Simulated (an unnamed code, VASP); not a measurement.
**One calculation of BaMg4Sn3, two programs**

```xyz
8
Lattice="4.8993 0.0000 0.0000 0.0000 4.8993 0.0000 0.0000 0.0000 9.2477" Properties=species:S:1:pos:R:3 pbc="T T T"
Ba    0.0000    0.0000    0.0000
Mg    0.0000    2.4497    2.9481
Mg    2.4497    0.0000    2.9481
Mg    0.0000    2.4497    6.2996
Mg    2.4497    0.0000    6.2996
Sn    0.0000    0.0000    4.6239
Sn    2.4497    2.4497    1.3615
Sn    2.4497    2.4497    7.8862
```

The cell was built by a generator and needn't be a form met in nature.

Alike in both runs: task single point; functional PBE; k mesh 4 × 4 × 2; occupations gaussian, width 0.1 eV; no spin polarisation.

|  | VASP | unnamed code |
| --- | --- | --- |
| version | VASP 6.6.1 | unnamed code |
| potentials or method | VASP PAW PBE potentials, release 64 (Ba_sv, Mg, Sn_d) | PAW plane waves |
| plane-wave cutoff (eV) | 520 | 420 |
| valence electrons in the cell | 60 | 92 |

|  | VASP | unnamed code | unnamed code less VASP |
| --- | --- | --- | --- |
| gap on the k mesh at the Fermi level (eV) | none | none | - |
| pressure (GPa) | 1.3 | 1.2 | -0.03 |
| largest component of the traceless stress (GPa) | 0.72 | 0.73 | +0.006 |
| rms of the force components (eV/Å) | 0.272 | 0.266 | -0.0063 |

Atom by atom the forces differ by 0.007 eV/Å (rms over components). A gap of «none» marks a metal or a gap that the smearing closes. The functional is the same, so the differences come from potentials, cutoffs and numerics. The two sets of potentials don't hold the same shells in valence.

Spin-orbit coupling is left out, which matters for the levels of Ba.

How long it took:

- unnamed code: 12 s of wall time on 1 thread of an Arm Neoverse V1, started by `dft run input.yaml --threads 1 --pin off --max-ram 2560MiB --backend cpu --events-out ev --progress --plain --runs-dir out`.

Each time is that of a single run on a host shared with other jobs, which can slow it. A time includes anything else that the run computed. The unnamed code was a development build.
